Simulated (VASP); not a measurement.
Wanted: the native input for a VASP 6.6.1 run.

- Task: single point
- Functional: PBE
- Potentials or basis: VASP PAW PBE potentials, release 64 (Bi_d, O)
- Cutoff: 520 eV
- k mesh: 4 × 4 × 4
- Occupations: gaussian, width 0.1 eV
- Spin: no spin polarisation
- Dipole correction: no
- Further INCAR settings: ALGO = Fast; EDIFF = 1e-06; NBANDS = 34

The structure of BiO6 lies in POSCAR:

```
BiO6
1.0
    4.2830587600      0.0000000000      0.0000000000
    0.0000000000      4.2830587600      0.0000000000
    0.0000000000      0.0000000000      4.2830587600
Bi O
1 6
Direct
    0.0000000000      0.0000000000      0.0000000000
    0.5000000000      0.5000000000      0.2070000000
    0.5000000000      0.5000000000      0.7930000000
    0.2070000000      0.5000000000      0.5000000000
    0.7930000000      0.5000000000      0.5000000000
    0.5000000000      0.2070000000      0.5000000000
    0.5000000000      0.7930000000      0.5000000000
```

The cell was built by a generator and needn't be a form met in nature.

The cell isn't the ideal one: species swapped into the PrB6 type (Pm-3m, No. 221).

One way to write it, as run:

INCAR

```
PREC = Accurate
ENCUT = 520
EDIFF = 1E-6
ISMEAR = 0
SIGMA = 0.1
LREAL = F
LASPH = T
NELM = 80
ALGO = Fast
ISIF = 2
LWAVE = F
LCHARG = F
GGA = PE
NBANDS = 34
```

KPOINTS

```
Automatic mesh
0
Gamma
  4 4 4
```

Potentials or basis: VASP PAW PBE potentials, release 64 (Bi_d, O).

Run with:

```console
$ cat potpaw_PBE.64/Bi_d/POTCAR potpaw_PBE.64/O/POTCAR > POTCAR
$ mpirun -np 1 vasp_std > vasp.out
```

Results of the run:

The pressure is 41.6 GPa, the largest force is 6.691 eV/Å and the band gap on the k mesh is none (metal or under the smearing width).

Caveat: the k mesh is coarse (spacing up to 0.37 Å⁻¹), so the values aren't converged; the pressure on the cell as given is tens of GPa; spin-orbit coupling is left out, which moves the levels of the heavy elements; an odd number of electrons without spin polarisation forces a metal; a magnetic or distorted state may lie lower.

It took 25 s on 1 thread of AMD EPYC 7R13 Processor (Zen 3) (shared host), peak memory 0.15 GiB.
